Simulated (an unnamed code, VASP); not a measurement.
## HfS2: VASP beside the unnamed code

Wanted: the spread between two codes on one cell, functional and k mesh. The structure shown is the end of the unnamed-code relaxation below.

Main program and level: unnamed code; plane waves, with VASP 6.6.1 beside it; PBE with D3(BJ).

**1. Set-up**

The cell holds 3 atoms: 1 Hf and 2 S. Its edges and angles: a = 3.618 Å, b = 3.618 Å, c = 29.600 Å, α = 90.0°, β = 90.0°, γ = 120.0°. Vacuum lies along c.

**2. The unnamed code: relaxation, PBE with D3(BJ)**

The unnamed code runs on its PAW soft_1 files.

This run makes the geometry at which the two programs are then compared.

Input file input.yaml:

```yaml
crystal:
  lattice:
    - [3.6182687163, 0.0, 0.0]
    - [-1.8091343582, 3.133512626, 0.0]
    - [0.0, 0.0, 29.600032]
  atoms:
    - { symbol: Hf, position: [0.0, 0.0, 0.3192564116] }
    - { symbol: S, position: [0.3333333333, 0.6666666667, 0.3684270214] }
    - { symbol: S, position: [0.6666666667, 0.3333333333, 0.2700858018] }
  periodic: [true, true, false]
kpoints:
  mp_grid: { grid: [9, 9, 1] }
hamiltonian:
  xc: pbe
  dispersion: d3bj
  pseudopotentials: { kind: paw, paw: { folder: soft_1 } }
scf:
  occupations: { method: fixed }
output:
  forces: true
  stress: true
  eigenvalues: true
relax:
  adjacent_minimum: "off"
  f_tol: 0.001
  max_steps: 60
  cell: { stress_2d_tol: 0.002 }
```

Command:

```console
$ dft run input.yaml --threads 8 --pin off --max-ram 20480MiB --backend cpu --events-out ev --progress --plain --runs-dir out
```

Numbers of over 12 decimals in the logs are rounded to 6 here.

The program printed:

```text
Engine: dft, aarch64-unknown-linux-gnu
Pseudopotentials: kind: paw
Pseudopotential: Hf, paw, valence charge 26, recommended cutoff 420 eV (normal), soft_1/Hf.paw
Pseudopotential: S, paw, valence charge 6, recommended cutoff 420 eV (normal), soft_1/S.paw
Functional definition: PBE
  parameter kappa = 0.804
  parameter beta = 0.066725
  exchange = pbe_x(kappa = kappa, mu = beta*pi^2/3)
  correlation = pbe_c(beta = beta)
Crystal: 3 atoms, lattice volume = 335.602 Å³
Basis set: ecut = 420 eV, 6447 PW (Γ), exchange–correlation on 50×50×400 points (8 copies of the dense FFT grid, shifted against one another)
Bands: 23, of which v1, the nominal top of the filled ones, is band 19 counted from 1 (18 counted from 0)
Symmetry: 12 space group operations
Space group: P-3m1 (ITA 164), of the structure as read, at distance tolerance 6.9e-5 Å
k-points: 12 of 81
Non-local potential: Hf, projectors of the file, l = 0: 3, l = 1: 2, l = 2: 2, l = 3: 3
Non-local potential: S, projectors of the file, l = 0: 2, l = 1: 2, l = 2: 1
PAW form: soft (Blöchl's): semilocal exchange-correlation on the pseudo side does not see the compensation charge
PAW one-centre angular grid: Hf, 590 points (default); XC on 64 Gauss nodes
PAW one-centre angular grid: S, 110 points (default); XC on 64 Gauss nodes
Initial density: superposition of atomic densities (neutral atoms: chi_scale 0, normalization atom)
Initial wavefunctions: pseudopotential atomic-orbital guess
Functional: x = pbe(κ = 0.804, μ = 0.219515), c = pbe(β = 0.066725)
SCF iter   1: F=—  HF=-17532.620056 eV  |F-HF|=—  |Δ(HF+E_count)|=         —  Δρ=2.36e-2  dr2=3.02e0  ethr=3.10e-3  ⟨swp⟩=7.4  Hψ=1588  notcnv=0  defer=20
preconditioner: auto → none  [insulator: Δε(μ)=2.189 eV  Ē_g=11.545 eV  n_scr=16 (ndim 8)  ℏωp=11.1 eV  f_vac=0.773  ε∞_Penn≈1.9]
SCF iter   2: F=—  HF=-17531.939778 eV  |F-HF|=—  |Δ(HF+E_count)|=   6.80e-1  Δρ=1.26e-2  dr2=1.06e0  ethr=3.10e-3  ⟨swp⟩=4.2  Hψ=787  notcnv=0  defer=22
SCF iter   3: F=—  HF=-17531.772532 eV  |F-HF|=—  |Δ(HF+E_count)|=   1.67e-1  Δρ=6.35e-3  dr2=2.78e-1  ethr=2.78e-3  ⟨swp⟩=4.7  Hψ=667  notcnv=0  defer=23
SCF iter   4: F=—  HF=-17531.726377 eV  |F-HF|=—  |Δ(HF+E_count)|=   4.62e-2  Δρ=3.21e-3  dr2=2.89e-2  ethr=7.30e-4  ⟨swp⟩=3.5  Hψ=551  notcnv=0  defer=22
SCF iter   5: F=—  HF=-17531.727352 eV  |F-HF|=—  |Δ(HF+E_count)|=   9.75e-4  Δρ=8.64e-4  dr2=1.45e-3  ethr=7.61e-5  ⟨swp⟩=3.7  Hψ=651  notcnv=0  defer=23
SCF iter   6: F=—  HF=-17531.726893 eV  |F-HF|=—  |Δ(HF+E_count)|=   4.59e-4  Δρ=2.40e-4  dr2=2.67e-4  ethr=3.81e-6  ⟨swp⟩=3.0  Hψ=687  notcnv=0  defer=23
SCF iter   7: F=—  HF=-17531.726841 eV  |F-HF|=—  |Δ(HF+E_count)|=   5.26e-5  Δρ=3.41e-5  dr2=8.74e-6  ethr=7.01e-7  ⟨swp⟩=3.6  Hψ=631  notcnv=0  defer=23
SCF iter   8: F=—  HF=-17531.726833 eV  |F-HF|=—  |Δ(HF+E_count)|=   7.81e-6  Δρ=1.02e-5  dr2=5.80e-7  ethr=2.30e-8  ⟨swp⟩=3.2  Hψ=557  notcnv=0  defer=23
iter 9 did not close the SCF: its close was put off until two iterations running show no level that it waits for move by more than its bar (scf_convergence_deferred on its scf_iter line)
SCF iter   9: F=-17531.726833 eV  HF=-17531.726833 eV  |F-HF|=6.45e-8  |Δ(HF+E_count)|=   3.46e-8  Δρ=3.37e-6  dr2=8.51e-8  ethr=2.63e-10  ⟨swp⟩=18.8  Hψ=2474  notcnv=0
[...]
SCF 1 converged in 11 iterations: F = -17531.726833 eV  dr2 = 9.50e-12
  greatest PAW one-centre occupation: 0.999 electrons in one spin orbital (limit 2), on the Hf atom at site 0 (counted from 0), in its partial waves of l = 0
relax step   1: F+E_penalty+E_count = -17531.72683293 eV  Δ(F+E_penalty+E_count) = +0.000e0 eV  max|allowed force component| = 5.218e-5 eV/Å  Δτ_max = 0.0000 Å  P = -0.002 N/m  Ω = 335.602 Å³  fix = [c, alpha, beta]  reactions: c +0.000 N/m  (11 SCF iters, dr2 threshold 1.00e-7 eV, accepted)
Initial density: handed on by an earlier stage of this run
Initial wavefunctions: pseudopotential atomic-orbital guess (no wavefunctions were taken with the density)
[...]
eigensolver tolerance schedule: the retry pair's looser diagonalisation over-reported the residual by 1739.25 of it (diagonalisation noise at 2.06 of the residual, at the tolerance the schedule requests for it); recorded, not acted on — ethr = c·dr2/N_el stays at c = 1.0e-1
preconditioner: auto → none  [insulator: Δε(μ)=1.230 eV  Ē_g=11.707 eV  n_scr=16 (ndim 8)  ℏωp=11.1 eV  f_vac=0.781  ε∞_Penn≈1.9]
[...]
SCF iter   4: F=—  HF=-17531.726833 eV  |F-HF|=—  |Δ(HF+E_count)|=   1.21e-8  Δρ=2.21e-6  dr2=5.00e-8  ethr=2.50e-10  ⟨swp⟩=2.2  Hψ=339  notcnv=0  defer=23
SCF iter   5: F=—  HF=-17531.726833 eV  |F-HF|=—  |Δ(HF+E_count)|=   7.17e-9  Δρ=9.58e-7  dr2=7.67e-9  ethr=1.32e-10  ⟨swp⟩=2.8  Hψ=388  notcnv=0  defer=23
SCF iter   6: F=—  HF=-17531.726833 eV  |F-HF|=—  |Δ(HF+E_count)|=  7.49e-10  Δρ=9.88e-7  dr2=9.02e-9  ethr=2.02e-11  ⟨swp⟩=2.0  Hψ=365  notcnv=0  defer=23
SCF iter   7: F=—  HF=-17531.726833 eV  |F-HF|=—  |Δ(HF+E_count)|=  1.46e-10  Δρ=9.26e-7  dr2=8.18e-9  ethr=2.02e-11  ⟨swp⟩=1.2  Hψ=279  notcnv=0  defer=23
SCF iter   8: F=—  HF=-17531.726833 eV  |F-HF|=—  |Δ(HF+E_count)|=   1.27e-9  Δρ=7.28e-7  dr2=5.18e-9  ethr=2.02e-11  ⟨swp⟩=1.2  Hψ=278  notcnv=0  defer=23
SCF iter   9: F=—  HF=-17531.726833 eV  |F-HF|=—  |Δ(HF+E_count)|=  8.15e-10  Δρ=3.44e-7  dr2=9.27e-10  ethr=1.36e-11  ⟨swp⟩=2.4  Hψ=372  notcnv=0  defer=23
SCF iter  10: F=—  HF=-17531.726833 eV  |F-HF|=—  |Δ(HF+E_count)|=  8.37e-11  Δρ=1.69e-8  dr2=1.27e-12  ethr=2.44e-12  ⟨swp⟩=2.6  Hψ=476  notcnv=0  defer=23
SCF iter  11: F=—  HF=-17531.726833 eV  |F-HF|=—  |Δ(HF+E_count)|=  3.64e-12  Δρ=8.29e-9  dr2=1.02e-13  ethr=1.00e-12  ⟨swp⟩=20.1  Hψ=2849  notcnv=0
SCF iter  12: F=—  HF=-17531.726833 eV  |F-HF|=—  |Δ(HF+E_count)|=  4.00e-11  Δρ=4.88e-9  dr2=1.28e-13  ethr=1.00e-12  ⟨swp⟩=6.5  Hψ=1317  notcnv=0
SCF iter  13: F=-17531.726833 eV  HF=-17531.726833 eV  |F-HF|=7.28e-12  |Δ(HF+E_count)|=  1.09e-11  Δρ=2.63e-9  dr2=6.59e-14  ethr=1.00e-12  ⟨swp⟩=4.9  Hψ=1298  notcnv=0
SCF 2 converged in 13 iterations: F = -17531.726833 eV  dr2 = 6.59e-14
relax step   2: F+E_penalty+E_count = -17531.72683293 eV  Δ(F+E_penalty+E_count) = +5.457e-11 eV  max|allowed force component| = 5.882e-5 eV/Å  Δτ_max = 0.0000 Å  P = -0.002 N/m  Ω = 335.602 Å³  fix = [c, alpha, beta]  reactions: c +0.000 N/m  stress off target by 1.70e-3 N/m on what of the cell is left free  SCF on the basis re-selected at this cell (its energy is not comparable with the rows above)  (13 SCF iters)
basis re-selected at this cell: Δ(F+E_penalty+E_count) = +5.457e-11 eV, ΔP = -0.000 N/m vs the last step (what re-selecting the basis moved, of the pressure what is left beyond the Pulay correction that the steps carried, after the strain that the cell walked since its last selection, with what the two solves' SCF thresholds leave and, on support functions, any second-order correction that the steps lacked; it is no  [...]
SCF converged after 13 iterations
Free energy (F): -17531.726833 eV
Harris-Foulkes:  -17531.726833 eV  (|F-HF|=7.28e-12)
Internal energy: -17531.726833 eV  (E = F + TS)
E sigma→0 (E₀):  -17531.726833 eV
Fermi energy:    -6.336308 eV
--- Per-component energies (eV) ---
  E_band       = -789.742120
  E_kinetic    = 616.002563
  E_local      = -80244.850664  (includes V_loc(G=0)·N_el)
  E_nonlocal   = 130.041858
  E_hartree    = 39603.656517
  E_xc         = -443.804182
  E_vxc        = -419.403382  (∫ρ·V_xc dr)
  E_paw        = -8914.809518  (= ΣΔE_a)
  E_vpaw       = -78.845578  (= ΣTr[D̂ρ^β])
  E_aug_tail   = 0.000082  (compensation charges beyond the density's cutoff)
  E_ewald      = 31722.721611
  E_disp       = -0.685100  (pairwise vdW)
  E_smearing   = -0.000000  (= −TS)
  E_closure    = -0.000000  (closes the sum)
  Σ components = -17531.726833   (vs F -17531.726833, Δ=0.00e0)
--- Forces (eV/Å), atoms counted from 1 ---
  atom   1  Hf     0.00000000     0.00000000     0.00000000
  atom   2  S      0.00000000    -0.00000000    -0.00005882
  atom   3  S     -0.00000000     0.00000000     0.00005882
  max |Σ_I F_I| component: 1.85e-17 eV/Å
--- 2D stress c σ (N/m, compression-positive) ---
       -0.001700       0.000000       0.000000
        0.000000      -0.001700       0.000000
        0.000000       0.000000       0.000000
  P = ½ c Tr σ = -0.0017 N/m
--- Band table (eV; the first three rows and the last of 12) ---
  k-point 0: bands = [... 15 lower, -8.9560, -7.2630, -6.3363, -6.3363, -4.2803, -4.2803, -3.5761, -1.0298]
  k-point 1: bands = [... 15 lower, -8.8834, -7.1727, -6.9950, -6.6637, -4.2886, -3.8637, -3.3052, -1.2601]
  k-point 2: bands = [... 15 lower, -8.7410, -8.5096, -7.1493, -6.8571, -4.6089, -3.1529, -2.8000, -1.4145]
  k-point 11: bands = [... 15 lower, -9.8007, -8.2384, -8.2384, -8.1571, -3.5165, -2.7240, -2.7240, -0.3991]
--- Relaxed structure (1 steps of the walk, 1 accepted, 1 SCFs on fresh bases) ---
  F+E_penalty+E_count = -17531.72683293 eV   max|allowed force component| = 5.882e-5 eV/Å   (the final SCF, on the basis selected at the relaxed cell)
  cell:  # Å, volume = 335.6019 Å³
    - [3.618269, 2.8867453860825392e-11, 0.0]
    - [-1.809134, 3.133513, 0.0]
    - [0.0, 0.0, 29.600032]
  atoms:
    - { symbol: Hf, position: [0.0, 0.0, 0.3192564116] }
    - { symbol: S, position: [0.333333, 0.666667, 0.368427] }
    - { symbol: S, position: [0.666667, 0.333333, 0.270086] }
```

It took 3.1 s on 8 threads of Arm Neoverse V1, shared host; peak memory 0.79 GiB.

Reading the cycles: dr2 is the Hartree energy of the density residual (eV), the measure of convergence; HF is the Harris–Foulkes estimate of the energy, which meets the free energy F at convergence.

**3. VASP: single point, PBE with D3(BJ), pair 1**

The same cell, functional and mesh now go to VASP, with its own data sets.

Lines of VASP's logs that name or quote its potential files are left out.

Input file INCAR:

```
SYSTEM = HfS2
PREC = Accurate
ENCUT = 400
EDIFF = 1E-06
NELM = 120
ISMEAR = 0
SIGMA = 0.01
LREAL = .FALSE.
ALGO = Normal
GGA = PE
IVDW = 12
NBANDS = 17
LASPH = .TRUE.
LORBIT = 11
LWAVE = .FALSE.
LCHARG = .FALSE.
ISIF = 2
LDIPOL = .TRUE.
IDIPOL = 3
DIPOL = 0.5 0.5 0.319
LVHAR = .TRUE.
GGA_COMPAT = .FALSE.
EFERMI = MIDGAP
NELMDL = -8
KPAR = 2
```

Input file POSCAR:

```
HfS2
1.0
    3.6182687163      0.0000000000      0.0000000000
   -1.8091343582      3.1335126260      0.0000000000
    0.0000000000      0.0000000000     29.6000320000
Hf S
1 2
Direct
    0.0000000000      0.0000000000      0.3192564116
    0.3333333333      0.6666666667      0.3684270214
    0.6666666667      0.3333333333      0.2700858018
```

Input file KPOINTS:

```
Automatic mesh
0
Gamma
9 9 1
0 0 0
```

Potentials, in the order of the species: Hf_pv and S (PBE family, release 64).

Command:

```console
$ mpirun -np 2 vasp_std
```

The program printed:

```text
[banner, memory and clock lines left out]
running    2 mpi-ranks, on    1 nodes
 distrk:  each k-point on    1 cores,    2 groups
 distr:  one band on    1 cores,    1 groups

 POSCAR found type information on POSCAR HfS
 POSCAR found :  2 types and       3 ions
 LDA part: xc-table for (Slater+PW92), standard interpolation
 POSCAR, INCAR and KPOINTS ok, starting setup
 FFT: planning ... GRIDC
 FFT: planning ... GRID_SOFT
 FFT: planning ... GRID
 WAVECAR not read
 entering main loop
       N       E                     dE             d eps       ncg     rms          rms(c)
DAV:   1     0.995410988124E+02    0.99541E+02   -0.83232E+03   512   0.746E+02
DAV:   2    -0.119375265318E+02   -0.11148E+03   -0.10732E+03   568   0.159E+02
DAV:   3    -0.245642051444E+02   -0.12627E+02   -0.12587E+02   573   0.545E+01
DAV:   4    -0.247581514164E+02   -0.19395E+00   -0.19357E+00   599   0.840E+00
DAV:   5    -0.247636064466E+02   -0.54550E-02   -0.54502E-02   616   0.133E+00
DAV:   6    -0.247638117563E+02   -0.20531E-03   -0.20519E-03   615   0.251E-01
DAV:   7    -0.247638222349E+02   -0.10479E-04   -0.10477E-04   632   0.544E-02
DAV:   8    -0.247638228100E+02   -0.57509E-06   -0.57508E-06   584   0.124E-02    0.493E+01
DAV:   9    -0.230282938628E+02    0.17355E+01   -0.50122E+00   470   0.106E+01    0.368E+01
DAV:  10    -0.230640640758E+02   -0.35770E-01   -0.25023E+00   547   0.895E+00    0.886E+00
DAV:  11    -0.229199808172E+02    0.14408E+00   -0.61338E-01   510   0.439E+00    0.261E+00
DAV:  12    -0.229182933751E+02    0.16874E-02   -0.48838E-02   595   0.131E+00    0.680E-01
DAV:  13    -0.229180450488E+02    0.24833E-03   -0.45951E-03   534   0.359E-01    0.344E-01
DAV:  14    -0.229177589979E+02    0.28605E-03   -0.49449E-04   614   0.123E-01    0.168E-01
[...]
DAV:  18    -0.229181345367E+02   -0.85822E-04   -0.87118E-06   568   0.119E-02    0.242E-02
DAV:  19    -0.229181920972E+02   -0.57560E-04   -0.32544E-06   536   0.571E-03    0.169E-02
DAV:  20    -0.229182372844E+02   -0.45187E-04   -0.10836E-06   483   0.403E-03    0.251E-03
DAV:  21    -0.229182625810E+02   -0.25297E-04   -0.11750E-06   498   0.352E-03    0.668E-03
DAV:  22    -0.229182765284E+02   -0.13947E-04   -0.40461E-07   420   0.181E-03    0.374E-03
DAV:  23    -0.229182817607E+02   -0.52324E-05   -0.11599E-07   460   0.116E-03    0.443E-04
DAV:  24    -0.229182870858E+02   -0.53250E-05   -0.18906E-07   413   0.107E-03    0.163E-03
DAV:  25    -0.229182877214E+02   -0.63562E-06   -0.71399E-09   455   0.307E-04
   1 F= -.23603565E+02 E0= -.23603565E+02  d E =0.000000E+00
```

Parts of OUTCAR (step 3):

```text
ion  position               nearest neighbor table
   1  0.000  0.000  0.319-   2 2.55   3 2.55   2 2.55   3 2.55   3 2.55   2 2.55
   2  0.333  0.667  0.368-   1 2.55   1 2.55   1 2.55
   3  0.667  0.333  0.270-   1 2.55   1 2.55   1 2.55

  LATTYP: Found a hexagonal cell.
 ALAT       =     3.6182687163
 C/A-ratio  =     8.1807168900

 Subroutine GETGRP returns: Found 12 space group operations
 (whereof  6 operations were pure point group operations)

The static configuration has the point symmetry C_3v.
 The point group associated with its full space group is D_3d.

 Found     12 irreducible k-points:

   k-points           NKPTS =     12   k-points in BZ     NKDIM =     12   number of bands    NBANDS=     17

   dimension x,y,z NGX =    24 NGY =   24 NGZ =  196
   dimension x,y,z NGXF=    48 NGYF=   48 NGZF=  392

   ENCUT  =  400.0 eV  29.40 Ry    5.42 a.u.   5.90  5.90 48.27*2*pi/ulx,y,z

   NELECT =      22.0000    total number of electrons

 k-points in reciprocal lattice and weights: Automatic mesh
   0.00000000  0.00000000  0.00000000       0.012
   0.11111111 -0.00000000  0.00000000       0.074
   0.22222222  0.00000000  0.00000000       0.074
   0.33333333  0.00000000  0.00000000       0.074
   0.44444444  0.00000000  0.00000000       0.074
   0.11111111  0.11111111  0.00000000       0.074
   0.22222222  0.11111111  0.00000000       0.148
   0.33333333  0.11111111  0.00000000       0.148
   0.44444444  0.11111111  0.00000000       0.074
   0.22222222  0.22222222  0.00000000       0.074
   0.33333333  0.22222222  0.00000000       0.148
   0.33333333  0.33333333  0.00000000       0.025

 dipolmoment           0.000000      0.000000      0.000001 electrons x Angstroem

 average (electrostatic) potential at core
       1 -46.8929       2 -94.8113       3 -94.8112

 E-fermi :  -3.8213

 k-point     1 :       0.0000    0.0000    0.0000
  band No.  band energies     occupation
    ...
      7      -7.0323      2.00000
      8      -7.0323      2.00000
      9      -5.3732      2.00000
     10      -4.4443      2.00000
     11      -4.4443      2.00000
     12      -2.3679      0.00000
     13      -2.3679      0.00000
     14      -1.6747      0.00000
     15       0.8867      0.00000
     16       1.2683      0.00000
    ...

 k-point     2 :       0.1111   -0.0000    0.0000
  band No.  band energies     occupation
    ...
      7      -7.3284      2.00000
      8      -6.9612      2.00000
      9      -5.2758      2.00000
     10      -5.1006      2.00000
     11      -4.7667      2.00000
     12      -2.3795      0.00000
     13      -1.9548      0.00000
     14      -1.4025      0.00000
     15       0.6527      0.00000
     16       1.2050      0.00000
    ...

 k-point     3 :       0.2222    0.0000    0.0000
  band No.  band energies     occupation
    ...
      7      -7.6882      2.00000
      8      -6.8212      2.00000
      9      -6.6043      2.00000
     10      -5.2466      2.00000
     11      -4.9594      2.00000
     12      -2.7013      0.00000
     13      -1.2467      0.00000
     14      -0.8957      0.00000
     15       0.4988      0.00000
     16       1.2331      0.00000
    ...

 Edisp (eV)   -0.68528

  Total      -0.25933    -0.25933    -0.21436     0.00000     0.00000     0.00000
  in kB      -1.23806    -1.23806    -1.02338     0.00000     0.00000     0.00000
  external pressure =       -1.17 kB  Pullay stress =        0.00 kB

  energy-cutoff  :      400.00
  volume of cell :      335.60
      direct lattice vectors                 reciprocal lattice vectors
     3.618268716  0.000000000  0.000000000     0.276375272  0.159565338  0.000000000
    -1.809134358  3.133512626  0.000000000     0.000000000  0.319130675  0.000000000
     0.000000000  0.000000000 29.600032000     0.000000000  0.000000000  0.033783747

 POSITION                                       TOTAL-FORCE (eV/Angst)
 -----------------------------------------------------------------------------------
      0.00000      0.00000      9.45000        -0.000000      0.000000     -0.000000
     -0.00000      2.08901     10.90545        -0.000000      0.000000     -0.065089
      1.80913      1.04450      7.99455         0.000000     -0.000000      0.065089
 -----------------------------------------------------------------------------------
    total drift:                                0.000000     -0.000000     -0.000064

  FREE ENERGIE OF THE ION-ELECTRON SYSTEM (eV)
  ---------------------------------------------------
  free  energy   TOTEN  =       -23.6035649899 eV

  energy  without entropy=      -23.6035649899  energy(sigma->0) =      -23.60356499

 vacuum level on the upper side and lower side of the slab         1.901         1.901

 total charge
# of ion       s       p       d       tot
------------------------------------------
    1        0.311   6.526   1.431   8.268
    2        1.342   2.428   0.000   3.770
    3        1.342   2.428   0.000   3.770
--------------------------------------------------
tot          2.994  11.382   1.431  15.807

[... 3 further parts left out ...]
```

Harder data sets than Hf_pv exist (the GW ones), and pressures, volumes and forces can shift noticeably with them.

**4. Differences**

Known differences besides the potentials themselves: fixed occupations in the unnamed code, narrow Gaussian smearing in VASP; the unnamed code cuts the interaction across the vacuum, VASP repeats the sheet with a dipole correction (LDIPOL); the data sets hold 38 valence electrons in the unnamed code (on its PAW soft_1 files) and 22 in VASP; the cutoff is 420 eV in the unnamed code and 400 eV in VASP. Total energies have different zeros and are not compared.

The two programs side by side:

```csv
quantity,unnamed code,VASP,difference
gap on the k mesh (eV),1.230,1.246,-0.016
```

Forces (eV/Å; atoms numbered as in POSCAR):

| atom | unnamed code x, y, z | VASP x, y, z |
| --- | --- | --- |
| Hf1 | 0.000, 0.000, 0.000 | 0.000, 0.000, 0.000 |
| S2 | 0.000, 0.000, 0.000 | 0.000, 0.000, -0.065 |
| S3 | 0.000, 0.000, 0.000 | 0.000, 0.000, 0.065 |

The forces differ by 31 meV/Å r.m.s., where the r.m.s. force is 0.000 eV/Å in the unnamed code and 0.031 eV/Å in VASP: the atoms lie near their places of rest in the unnamed code, so a percentage would say little (all taken over all components). A gap on the mesh is an upper bound, since the band edges may lie between its points; neither run holds spin-orbit coupling, which can move the band edges of a compound of Hf. Where the cell holds vacuum, a pressure given here is an average over it and none of the material.

(Continued in part 2 of 2.)

[Lines on the potential files, build, host, timing and source positions are cut from VASP's logs without a mark.]

[Logs are printed without paths, hosts, clocks, repeated set-up lines and the standing remarks that a program may print on its own settings, such as how far it seeks lower states.]

[Hosts, paths, dates, database ids (printed as entryN), source tags and the programs' standing remarks are cut or masked in the printed files.]

[VASP runs that did not converge can be left out without a line of their own.]
